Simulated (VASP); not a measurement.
## From VASP inputs to the unnamed code: TlF (strained zincblende)

INCAR

```
NELM = 120
IBRION = -1
PREC = Accurate
LREAL = .FALSE.
ISMEAR = 0
LCHARG = .TRUE.
ISIF = 2
EDIFF = 1E-7
LWAVE = .FALSE.
ENCUT = 520
SIGMA = 0.01
METAGGA = R2SCAN
ALGO = Normal
LASPH = .TRUE.
LELF = .TRUE.
NBANDS = 17
NSW = 0
```

KPOINTS

```
KPOINTS created by Atomic Simulation Environment
0
Gamma
8 8 8
0 0 0
```

KPOINTS_OPT

```
special points
7
Reciprocal
0.0000000000 0.0000000000 0.0000000000 1
-0.5000000000 -0.5000000000 0.0000000000 1
-0.3750000000 -0.3750000000 0.2500000000 1
-0.3750000000 0.0000000000 0.3750000000 1
0.0000000000 0.0000000000 0.5000000000 1
-0.5000000000 -0.2500000000 0.2500000000 1
0.0000000000 0.5000000000 0.5000000000 1
```

POSCAR

```
Tl F
 1.0000000000000000
    -0.0701259214000000    2.9728962248999999    2.9728962248999999
     2.9728962248999999   -0.0701259214000000    2.9728962248999999
     2.9728962248999999    2.9728962248999999   -0.0701259214000000
 Tl  F
   1   1
Cartesian
 -0.0127543911899495 -0.0127543911899495 -0.0127543911899495
  1.4816710232899490  1.4816710232899490  1.4816710232899490
```

VASP ran with the recommended PBE PAW datasets (20 valence electrons in the cell).

Question: Translate these files to an unnamed-code input.

Answer: 

```yaml
crystal:
  lattice:
    - [-0.0701259214, 2.9728962249, 2.9728962249]
    - [2.9728962249, -0.0701259214, 2.9728962249]
    - [2.9728962249, 2.9728962249, -0.0701259214]
  atoms:
    - { symbol: Tl, position: [-0.0021707139, -0.0021707139, -0.0021707139] }
    - { symbol: F, position: [0.2521707139, 0.2521707139, 0.2521707139] }
kpoints:
  mp_grid: { grid: [8, 8, 8] }
  band_path:
    path:
      - [0.0, 0.0, 0.0]
      - [-0.5, -0.5, 0.0]
      - [-0.375, -0.375, 0.25]
      - [-0.375, 0.0, 0.375]
      - [0.0, 0.0, 0.5]
      - [-0.5, -0.25, 0.25]
      - [0.0, 0.5, 0.5]
    npoints: 1
hamiltonian:
  xc: r2scan
scf:
  occupations: { method: fixed }
  n_extra_bands: 4
output:
  forces: true
  stress: true
  eigenvalues: true
```

Other inputs would serve too.

```
                              VASP  unnamed
gap between bands v and c  3.30 eV  3.30 eV
         least direct gap  3.30 eV  3.30 eV
                 pressure  0.0 GPa  0.1 GPa
```

Each program uses its own PAW datasets. VASP's cell holds 20 valence electrons and the unnamed code's 20. The unnamed code's stress includes a Pulay correction; VASP's doesn't.

Run time: the r2SCAN single point behind this (2 atoms in its input) took 2 min of wall time on one MPI rank of Intel Xeon Platinum 8488C. The command was `mpirun -np 1 vasp_std`. The host was shared, so the time is rough.
